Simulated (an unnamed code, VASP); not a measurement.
# PtS2 in two plane-wave programs

Wanted: the spread between two codes on one cell, functional and k mesh. Of the first pair: The cell is taken from a series of runs on this material, whose earlier steps may have relaxed, scaled, displaced or heated it; both programs get it as it stands.

Calculated with the unnamed code; plane waves, with VASP 6.6.1 beside it; PBE.

### 1. Set-up

The cell holds 3 atoms: 1 Pt and 2 S. Its edges and angles: a = 3.520 Å, b = 3.520 Å, c = 20.000 Å, α = 90.0°, β = 90.0°, γ = 120.0°. Vacuum lies along c.

### 2. The unnamed code: single point, PBE, pair 1

The unnamed code runs on its PAW soft_1 files.

A single point takes one fixed geometry, so differences don't come from the geometry; what else differs is listed under the comparison.

Input file input.yaml:

```yaml
crystal:
  lattice:
    - [3.52, 0.0, 0.0]
    - [-1.76, 3.04841, 0.0]
    - [0.0, 0.0, 20.0]
  atoms:
    - { symbol: Pt, position: [0.333333, 0.666667, 0.5] }
    - { symbol: S, position: [0.666667, 0.333333, 0.5775] }
    - { symbol: S, position: [0.666667, 0.333333, 0.4225] }
  periodic: [true, true, false]
kpoints:
  mp_grid: { grid: [6, 6, 1] }
hamiltonian:
  xc: pbe
  pseudopotentials: { kind: paw, paw: { folder: soft_1 } }
scf:
  occupations: { method: gaussian, width: 0.1 }
output:
  forces: true
  stress: true
  eigenvalues: true
```

Launch:

```console
> dft run input.yaml --threads 4 --pin off --max-ram 16384MiB --backend cpu --events-out ev --progress --plain --runs-dir out
```

Numbers of over 12 decimals in the logs are rounded to 6 here.

The log of the run:

```text
Warning: crystal.periodic: the lattice vector that does not repeat stood 0.000° off the slab's normal, 20.000 Å along it as the deck builds it. The run solves the slab on a vector along the normal, 30.000 Å long, with every atom where it was (on the deck's vector they left 16.90 Å outside them, and the widest stretch free of ions among them is 1.55 Å). A fractional position that the run reports is one of the run's ce [...]
Warning: the atoms were moved onto the symmetric positions of the space group found under crystal.symmetry.tolerance 1.0e-5 (fractional; no operation is sought that the atoms, as they stand in a round, miss by more than twice it, and no atom is moved by as much as it), and the run uses the moved positions. Before a round's move an operation carried an atom to 4.69e-6 Å from where it should land, the largest such dist [...]
crystal.periodic: the lattice vector that does not repeat stood 0.000° off the slab's normal, 20.000 Å along it as the deck builds it. The run solves the slab on a vector along the normal, 30.000 Å long, with every atom where it was (on the deck's vector they left 16.90 Å outside them, and the widest stretch free of ions among them is 1.55 Å). A fractional position that the run reports is one of the run's cell, which [...]
Engine: dft, aarch64-unknown-linux-gnu
Pseudopotentials: kind: paw
Pseudopotential: Pt, paw, valence charge 18, recommended cutoff 420 eV (normal), soft_1/Pt.paw
Pseudopotential: S, paw, valence charge 6, recommended cutoff 420 eV (normal), soft_1/S.paw
Functional definition: PBE
  parameter kappa = 0.804
  parameter beta = 0.066725
  exchange = pbe_x(kappa = kappa, mu = beta*pi^2/3)
  correlation = pbe_c(beta = beta)
Crystal: 3 atoms, lattice volume = 321.912 Å³
Basis set: ecut = 420 eV, 6239 PW (Γ), exchange–correlation on 48×48×432 points (8 copies of the dense FFT grid, shifted against one another)
Bands: 19, of which v1, the nominal top of the filled ones, is band 15 counted from 1 (14 counted from 0)
Symmetry: 12 space group operations
Space group: P-6m2 (ITA 187), of the structure as read, at distance tolerance 6.9e-5 Å
k-points: 7 of 36 (time reversal used)
Non-local potential: Pt, projectors of the file, l = 0: 3, l = 1: 2, l = 2: 2, l = 3: 1
Non-local potential: S, projectors of the file, l = 0: 2, l = 1: 2, l = 2: 1
PAW form: soft (Blöchl's): semilocal exchange-correlation on the pseudo side does not see the compensation charge
PAW one-centre angular grid: Pt, 590 points (default); XC on 64 Gauss nodes
PAW one-centre angular grid: S, 110 points (default); XC on 64 Gauss nodes
Initial density: superposition of atomic densities (neutral atoms: chi_scale 0, normalization atom)
Initial wavefunctions: pseudopotential atomic-orbital guess
Functional: x = pbe(κ = 0.804, μ = 0.219515), c = pbe(β = 0.066725)
SCF iter   1: F=—  HF=-14328.898509 eV  |F-HF|=—  |Δ(HF+E_count)|=         —  Δρ=3.92e-2  dr2=7.40e0  ethr=3.10e-3  ⟨swp⟩=14.3  Hψ=1175  notcnv=0
preconditioner: auto → LDOS  [metal: Δε(μ)=0.069 eV  Ē_g=7.847 eV  σ=0.100 eV  W_gap=0.37  n_scr=16 (ndim 8)  ℏωp=9.7 eV  f_vac=0.768  D(μ)=5.96/eV (n_scr^D=16)  β→1.0]
SCF iter   2: F=—  HF=-14328.219933 eV  |F-HF|=—  |Δ(HF+E_count)|=   6.79e-1  Δρ=1.80e-2  dr2=2.26e0  ethr=3.10e-3  ⟨swp⟩=3.3  Hψ=380  notcnv=0
SCF iter   3: F=—  HF=-14327.946658 eV  |F-HF|=—  |Δ(HF+E_count)|=   2.73e-1  Δρ=1.09e-2  dr2=6.34e-1  ethr=3.10e-3  ⟨swp⟩=4.3  Hψ=341  notcnv=0
SCF iter   4: F=—  HF=-14327.852502 eV  |F-HF|=—  |Δ(HF+E_count)|=   9.42e-2  Δρ=2.72e-3  dr2=7.06e-2  ethr=2.11e-3  ⟨swp⟩=3.0  Hψ=317  notcnv=0
SCF iter   5: F=—  HF=-14327.841424 eV  |F-HF|=—  |Δ(HF+E_count)|=   1.11e-2  Δρ=5.70e-4  dr2=4.99e-4  ethr=2.35e-4  ⟨swp⟩=3.0  Hψ=299  notcnv=0
SCF iter   6: F=—  HF=-14327.841515 eV  |F-HF|=—  |Δ(HF+E_count)|=   9.15e-5  Δρ=9.25e-5  dr2=3.24e-5  ethr=1.66e-6  ⟨swp⟩=3.6  Hψ=330  notcnv=0
SCF iter   7: F=—  HF=-14327.841636 eV  |F-HF|=—  |Δ(HF+E_count)|=   1.21e-4  Δρ=2.41e-5  dr2=1.76e-6  ethr=1.08e-7  ⟨swp⟩=3.4  Hψ=292  notcnv=0
SCF iter   8: F=-14327.841640 eV  HF=-14327.841640 eV  |F-HF|=6.76e-8  |Δ(HF+E_count)|=   3.99e-6  Δρ=3.43e-6  dr2=3.74e-8  ethr=3.33e-10  ⟨swp⟩=12.3  Hψ=1115  notcnv=0
SCF 1 converged in 8 iterations: F = -14327.841640 eV  dr2 = 3.74e-8
  greatest PAW one-centre occupation: 1.000 electrons in one spin orbital (limit 2), on the Pt atom at site 0 (counted from 0), in its partial waves of l = 0
SCF converged after 8 iterations
Free energy (F): -14327.841640 eV
Harris-Foulkes:  -14327.841640 eV  (|F-HF|=6.76e-8)
Internal energy: -14327.822301 eV  (E = F + TS)
E sigma→0 (E₀):  -14327.831971 eV
Entropy (-TS):   -0.019339 eV (-6.446 meV/atom)
Fermi energy:    -5.525212 eV
--- Per-component energies (eV) ---
  E_band       = -789.246049
  E_kinetic    = 796.056447
  E_local      = -49856.836074  (includes V_loc(G=0)·N_el)
  E_nonlocal   = 272.758893
  E_hartree    = 24381.673521
  E_xc         = -404.151518
  E_vxc        = -428.790621  (∫ρ·V_xc dr)
  E_paw        = -10700.084852  (= ΣΔE_a)
  E_vpaw       = -335.759216  (= ΣTr[D̂ρ^β])
  E_aug_tail   = 0.001088  (compensation charges beyond the density's cutoff)
  E_ewald      = 21182.760195
  E_smearing   = -0.019339  (= −TS)
  E_closure    = -0.000000  (closes the sum)
  Σ components = -14327.841640   (vs F -14327.841640, Δ=0.00e0)
--- Forces (eV/Å), atoms counted from 1 ---
  atom   1  Pt     0.00000000     0.00000000     0.00000000
  atom   2  S     -0.00000000     0.00000000    -1.61785309
  atom   3  S      0.00000000     0.00000000     1.61785309
  max |Σ_I F_I| component: 4.44e-16 eV/Å
--- 2D stress c σ (N/m, compression-positive) ---
       -5.619090       0.000000       0.000000
       -0.000000      -5.619090       0.000000
        0.000000       0.000000       0.000000
  P = ½ c Tr σ = -5.6191 N/m
--- Band table (eV; the first three rows and the last of 7) ---
  k-point 0: bands = [... 11 lower, -7.8000, -7.2688, -5.0954, -5.0954, -4.8913, -4.8913, -2.3208, -0.4150]
  k-point 1: bands = [... 11 lower, -8.0724, -7.0941, -5.5946, -5.5439, -5.2988, -4.8696, -1.3302, 0.0384]
  k-point 2: bands = [... 11 lower, -8.4262, -7.7429, -6.2671, -6.1302, -5.1042, -4.5171, -1.2976, 0.4857]
  k-point 6: bands = [... 11 lower, -8.7555, -8.0457, -7.7453, -5.7607, -5.0143, -4.5361, -1.0472, -0.0568]
```

Run time: 1.5 s. Hardware: 4 threads of Arm Neoverse V1, shared host; peak memory 0.49 GiB.

### 3. VASP: single point, PBE, pair 1

The same cell, functional, mesh and smearing now go to VASP, with its own data sets.

Lines of VASP's logs that name or quote its potential files are left out.

Input file INCAR:

```
SYSTEM = PtS2
PREC = Accurate
ENCUT = 400
EDIFF = 1E-06
NELM = 120
ISMEAR = 0
SIGMA = 0.1
LREAL = .FALSE.
ALGO = Normal
GGA = PE
NBANDS = 17
LASPH = .TRUE.
LORBIT = 11
LWAVE = .FALSE.
LCHARG = .FALSE.
ISIF = 2
LDIPOL = .TRUE.
IDIPOL = 3
DIPOL = 0.5 0.5 0.5
LVHAR = .TRUE.
GGA_COMPAT = .FALSE.
NELMDL = -8
KPAR = 2
```

Input file POSCAR:

```
PtS2
1.0
    3.5200000000      0.0000000000      0.0000000000
   -1.7600000000      3.0484100000      0.0000000000
    0.0000000000      0.0000000000     20.0000000000
Pt S
1 2
Direct
    0.3333330000      0.6666670000      0.5000000000
    0.6666663333      0.3333336667      0.5775000000
    0.6666663333      0.3333336667      0.4225000000
```

Input file KPOINTS:

```
Automatic mesh
0
Gamma
6 6 1
0 0 0
```

The projector-augmented-wave data sets are Pt and S (PBE family, release 64).

Launch:

```console
> mpirun -np 2 vasp_std
```

The log of the run:

```text
[banner, memory and clock lines left out]
running    2 mpi-ranks, on    1 nodes
 distrk:  each k-point on    1 cores,    2 groups
 distr:  one band on    1 cores,    1 groups

 POSCAR found type information on POSCAR PtS
 POSCAR found :  2 types and       3 ions
 LDA part: xc-table for (Slater+PW92), standard interpolation
 POSCAR, INCAR and KPOINTS ok, starting setup
 FFT: planning ... GRIDC
 FFT: planning ... GRID_SOFT
 FFT: planning ... GRID
 WAVECAR not read
 entering main loop
       N       E                     dE             d eps       ncg     rms          rms(c)
DAV:   1     0.141563099715E+03    0.14156E+03   -0.71038E+03   238   0.802E+02
DAV:   2     0.743716569534E-01   -0.14149E+03   -0.13741E+03   329   0.166E+02
DAV:   3    -0.140590375316E+02   -0.14133E+02   -0.13873E+02   279   0.631E+01
DAV:   4    -0.144083087829E+02   -0.34927E+00   -0.34816E+00   295   0.114E+01
DAV:   5    -0.144192955245E+02   -0.10987E-01   -0.10984E-01   331   0.197E+00
DAV:   6    -0.144196667429E+02   -0.37122E-03   -0.37120E-03   316   0.367E-01
DAV:   7    -0.144196807393E+02   -0.13996E-04   -0.13996E-04   339   0.655E-02
DAV:   8    -0.144196815303E+02   -0.79099E-06   -0.79114E-06   316   0.144E-02    0.140E+01
DAV:   9    -0.140631829396E+02    0.35650E+00   -0.70804E+00   274   0.248E+01    0.122E+01
DAV:  10    -0.133473038534E+02    0.71588E+00   -0.23619E+00   263   0.152E+01    0.517E+00
DAV:  11    -0.133595026278E+02   -0.12199E-01   -0.28453E-01   270   0.309E+00    0.123E+00
DAV:  12    -0.133403402828E+02    0.19162E-01   -0.45144E-02   286   0.196E+00    0.440E-01
DAV:  13    -0.133402282984E+02    0.11198E-03   -0.79370E-03   275   0.500E-01    0.109E-01
DAV:  14    -0.133402010720E+02    0.27226E-04   -0.39153E-04   287   0.169E-01    0.516E-02
DAV:  15    -0.133401962457E+02    0.48263E-05   -0.29838E-05   319   0.382E-02    0.340E-02
DAV:  16    -0.133401892318E+02    0.70139E-05   -0.28572E-05   292   0.290E-02    0.142E-02
DAV:  17    -0.133401900493E+02   -0.81750E-06   -0.52323E-06   288   0.170E-02
   1 F= -.13340190E+02 E0= -.13330569E+02  d E =-.192423E-01
```

OUTCAR, selected parts (step 3):

```text
ion  position               nearest neighbor table
   1  0.333  0.667  0.500-   2 2.56   3 2.56   2 2.56   3 2.56   2 2.56   3 2.56
   2  0.667  0.333  0.578-   1 2.56   1 2.56   1 2.56
   3  0.667  0.333  0.422-   1 2.56   1 2.56   1 2.56

  LATTYP: Found a hexagonal cell.
 ALAT       =     3.5200000000
 C/A-ratio  =     5.6818181818

 Subroutine GETGRP returns: Found 12 space group operations
 (whereof 12 operations were pure point group operations)

The static configuration has the point symmetry D_3h.

 Found      7 irreducible k-points:

   k-points           NKPTS =      7   k-points in BZ     NKDIM =      7   number of bands    NBANDS=     17

   dimension x,y,z NGX =    24 NGY =   24 NGZ =  140
   dimension x,y,z NGXF=    48 NGYF=   48 NGZF=  280

   ENCUT  =  400.0 eV  29.40 Ry    5.42 a.u.   5.74  5.74 32.61*2*pi/ulx,y,z

   NELECT =      22.0000    total number of electrons

 k-points in reciprocal lattice and weights: Automatic mesh
   0.00000000  0.00000000  0.00000000       0.028
   0.16666667 -0.00000000  0.00000000       0.167
   0.33333333 -0.00000000  0.00000000       0.167
   0.50000000 -0.00000000  0.00000000       0.083
   0.16666667  0.16666667  0.00000000       0.167
   0.33333333  0.16666667  0.00000000       0.333
   0.33333333  0.33333333  0.00000000       0.056

 dipolmoment           0.000000      0.000000     -0.000000 electrons x Angstroem

 average (electrostatic) potential at core
       1 -76.7524       2 -94.6655       3 -94.6655

 E-fermi :  -2.4128

 k-point     1 :       0.0000    0.0000    0.0000
  band No.  band energies     occupation
    ...
      5      -6.5722      2.00000
      6      -6.1464      2.00000
      7      -6.1464      2.00000
      8      -4.7061      2.00000
      9      -4.1550      2.00000
     10      -1.9862      0.00000
     11      -1.9862      0.00000
     12      -1.7779      0.00000
     13      -1.7779      0.00000
     14       0.8083      0.00000
    ...

 k-point     2 :       0.1667   -0.0000    0.0000
  band No.  band energies     occupation
    ...
      7      -6.3097      2.00000
      8      -4.9741      2.00000
      9      -3.9826      2.00000
     10      -2.4839      1.68540
     11      -2.4305      1.19747
     12      -2.1848      0.00126
     13      -1.7620      0.00000
     14       1.7946      0.00000
     15       3.0957      0.00000
     16       3.1344      0.00000
    ...

 k-point     3 :       0.3333   -0.0000    0.0000
  band No.  band energies     occupation
    ...
      7      -5.6463      2.00000
      8      -5.3176      2.00000
      9      -4.6361      2.00000
     10      -3.1559      2.00000
     11      -3.0146      2.00000
     12      -1.9914      0.00000
     13      -1.4118      0.00000
     14       1.8319      0.00000
     15       3.6018      0.00000
     16       4.2978      0.00000
    ...

  Total       -3.8463551     -3.8463565     -5.0978727      0.0000000      0.0000000      0.0000000
  in kB      -28.7153371    -28.7153480    -38.0586634      0.0000000      0.0000000      0.0000000
  external PRESSURE =     -31.8297828 kB  Pullay stress =       0.0000000 kB

  energy-cutoff  :      400.00
  volume of cell :      214.61
      direct lattice vectors                 reciprocal lattice vectors
     3.520000000  0.000000000  0.000000000     0.284090909  0.164019932  0.000000000
    -1.760000000  3.048410000  0.000000000     0.000000000  0.328039863  0.000000000
     0.000000000  0.000000000 20.000000000     0.000000000  0.000000000  0.050000000

 POSITION                                       TOTAL-FORCE (eV/Angst)
 -----------------------------------------------------------------------------------
     -0.00000      2.03227     10.00000         0.000000     -0.000000     -0.000000
      1.76000      1.01614     11.55000        -0.000000     -0.000000     -1.643057
      1.76000      1.01614      8.45000        -0.000000      0.000000      1.643057
 -----------------------------------------------------------------------------------
    total drift:                                0.002355     -0.001357      0.000000

  FREE ENERGIE OF THE ION-ELECTRON SYSTEM (eV)
  ---------------------------------------------------
  free  energy   TOTEN  =       -13.3401900493 eV

  energy  without entropy=      -13.3209477935  energy(sigma->0) =      -13.33056892

 vacuum level on the upper side and lower side of the slab         3.109         3.109

 total charge
# of ion       s       p       d       tot
------------------------------------------
    1        0.570   0.513   7.927   9.011
    2        1.385   2.143   0.000   3.528
    3        1.385   2.143   0.000   3.528
--------------------------------------------------
tot          3.341   4.800   7.927  16.068

[... 3 further parts left out ...]
```

The run ends at a pressure of -3.18 GPa, with forces up to 1.6 eV/Å.

### 4. Side by side

Known differences besides the potentials themselves: the unnamed code cuts the interaction across the vacuum, VASP repeats the sheet with a dipole correction (LDIPOL); the data sets hold 30 valence electrons in the unnamed code (on its PAW soft_1 files) and 22 in VASP; the cutoff is 420 eV in the unnamed code and 400 eV in VASP. Total energies have different zeros and are not compared.

Forces (eV/Å; atoms numbered as in POSCAR):

| atom | unnamed code x, y, z | VASP x, y, z |
| --- | --- | --- |
| Pt1 | 0.000, 0.000, 0.000 | 0.000, 0.000, 0.000 |
| S2 | 0.000, 0.000, -1.618 | 0.000, 0.000, -1.643 |
| S3 | 0.000, 0.000, 1.618 | 0.000, 0.000, 1.643 |

The forces differ by 12 meV/Å r.m.s., which is 1.5 % of the r.m.s. force of 0.775 eV/Å (both taken over all components). Where the cell holds vacuum, a pressure given here is an average over it and none of the material.

### 5. The unnamed code: relaxation, PBE

The two programs are compared at the cell with which this relaxation starts, whose forces are those of its first step.

The structure compared here is the start of the unnamed-code relaxation; VASP solves that cell, so the two are compared at the walk's first step.

input.yaml, the sections that differ from step 2:

```yaml
crystal:
  lattice:
    - [3.3806817048, 0.0, 0.0]
    - [-1.6903408524, 2.9277562385, 0.0]
    - [0.0, 0.0, 30.0]
  atoms:
    - { symbol: Pt, position: [0.3333333333, 0.6666666667, 0.3333333333] }
    - { symbol: S, position: [0.6666666667, 0.3333333333, 0.381060102] }
    - { symbol: S, position: [0.6666666667, 0.3333333333, 0.2856065646] }
  periodic: [true, true, false]
kpoints:
  mp_grid: { grid: [15, 15, 1] }
scf:
  occupations: { method: methfessel_paxton, width: 0.2 }
relax:
  adjacent_minimum: "off"
  f_tol: 0.001
  max_steps: 60
# hamiltonian, output: as in step 2
```

Launch:

```console
> dft run input.yaml --threads 4 --pin off --max-ram 16384MiB --backend cpu --events-out ev --progress --plain --runs-dir out
```

The log of the run:

```text
[...]
--- Relaxed structure (4 steps of the walk, 4 accepted, 0 SCFs on fresh bases) ---
  F+E_penalty+E_count = -14328.10572974 eV   max|allowed force component| = 1.094e-5 eV/Å
  cell:  # Å, volume = 296.9344 Å³
    - [3.380682, 0.0, 0.0]
    - [-1.690341, 2.927756, 0.0]
    - [0.0, 0.0, 30.0]
  atoms:
    - { symbol: Pt, position: [0.333333, 0.666667, 0.333333] }
    - { symbol: S, position: [0.666667, 0.333333, 0.381771] }
    - { symbol: S, position: [0.666667, 0.333333, 0.284895] }
[key lines of the parts left out:]
SCF converged after 3 iterations
Free energy (F): -14328.105730 eV
Fermi energy:    -5.216572 eV
P = ½ c Tr σ = 2.2989 N/m
```

Run time: 16 s. Hardware: 4 threads of Arm Neoverse V1, shared host; peak memory 0.6 GiB.

### 6. VASP: single point, PBE, start cell, pair 2

The same cell, functional, mesh and smearing now go to VASP, with its own data sets.

INCAR, as its differences from that of step 3:

```diff
@@ -5,4 +5,4 @@
 NELM = 120
-ISMEAR = 0
-SIGMA = 0.1
+ISMEAR = 1
+SIGMA = 0.2
 LREAL = .FALSE.
@@ -18,3 +18,3 @@
 IDIPOL = 3
-DIPOL = 0.5 0.5 0.5
+DIPOL = 0.5 0.5 0.333
 LVHAR = .TRUE.
```

Input file POSCAR:

```
PtS2
1.0
    3.3806817048      0.0000000000      0.0000000000
   -1.6903408524      2.9277562385      0.0000000000
    0.0000000000      0.0000000000     30.0000000000
Pt S
1 2
Direct
    0.3333332493      0.6666664985      0.3333333333
    0.6666665826      0.3333331652      0.3810600999
    0.6666665826      0.3333331652      0.2856065666
```

Input file KPOINTS:

```
Automatic mesh
0
Gamma
15 15 1
0 0 0
```

Launch:

```console
> mpirun -np 2 vasp_std
```

The log of the run:

```text
[... set-up lines as in an earlier step ...]
 entering main loop
       N       E                     dE             d eps       ncg     rms          rms(c)
DAV:   1     0.163786495078E+03    0.16379E+03   -0.63216E+03   918   0.751E+02
DAV:   2     0.324163372851E+01   -0.16054E+03   -0.15182E+03  1529   0.159E+02
DAV:   3    -0.143363528637E+02   -0.17578E+02   -0.17381E+02  1083   0.667E+01
DAV:   4    -0.146742529809E+02   -0.33790E+00   -0.33484E+00  1331   0.111E+01
[...]
DAV:  15    -0.136136265184E+02    0.43148E-04   -0.23106E-04  1179   0.123E-01    0.874E-02
DAV:  16    -0.136136190412E+02    0.74771E-05   -0.63510E-05  1231   0.608E-02    0.510E-02
DAV:  17    -0.136136188043E+02    0.23698E-06   -0.32569E-06  1203   0.105E-02
   1 F= -.13613619E+02 E0= -.13614042E+02  d E =0.126867E-02
```

OUTCAR, selected parts (step 6):

```text
  Total        1.8471857      1.8471857      0.6217091      0.0000000      0.0000000      0.0000000
  in kB        9.9669132      9.9669132      3.3545739      0.0000000      0.0000000      0.0000000
  external PRESSURE =       7.7628001 kB  Pullay stress =       0.0000000 kB

 POSITION                                       TOTAL-FORCE (eV/Angst)
 -----------------------------------------------------------------------------------
      0.00000      1.95184     10.00000        -0.000000      0.000000      0.000000
      1.69034      0.97592     11.43180        -0.000000     -0.000000      0.217497
      1.69034      0.97592      8.56820         0.000000      0.000000     -0.217497
 -----------------------------------------------------------------------------------
    total drift:                                0.000000      0.000625      0.000224

  FREE ENERGIE OF THE ION-ELECTRON SYSTEM (eV)
  ---------------------------------------------------
  free  energy   TOTEN  =       -13.6136188043 eV

  energy  without entropy=      -13.6148874786  energy(sigma->0) =      -13.61404170

[... 3 further parts left out ...]
[key lines of the parts left out:]
E-fermi :  -2.9161
```

The run ends at a pressure of 0.78 GPa, with forces up to 0.22 eV/Å.

### 7. Comparison

What differs besides the data sets and the points named for the pairs above, as far as they apply: the data sets hold 30 valence electrons in the unnamed code (on its PAW soft_1 files) and 22 in VASP. Total energies have different zeros and are not compared.

Forces (eV/Å; atoms numbered as in POSCAR):

| atom | unnamed code x, y, z | VASP x, y, z |
| --- | --- | --- |
| Pt1 | 0.000, 0.000, 0.000 | 0.000, 0.000, 0.000 |
| S2 | 0.000, 0.000, 0.258 | 0.000, 0.000, 0.217 |
| S3 | 0.000, 0.000, -0.258 | 0.000, 0.000, -0.217 |

The forces differ by 19 meV/Å r.m.s., which is 18.8 % of the r.m.s. force of 0.103 eV/Å (both taken over all components). Where the cell holds vacuum, a pressure given here is an average over it and none of the material.

(Continued in part 2 of 2.)

[Lines on the potential files, build, host, timing and source positions are cut from VASP's logs without a mark.]

[Logs are printed without paths, hosts, clocks, repeated set-up lines and the standing remarks that a program may print on its own settings, such as how far it seeks lower states.]

[Hosts, paths, dates, database ids (printed as entryN), source tags and the programs' standing remarks are cut or masked in the printed files.]

[VASP runs that did not converge can be left out without a line of their own.]
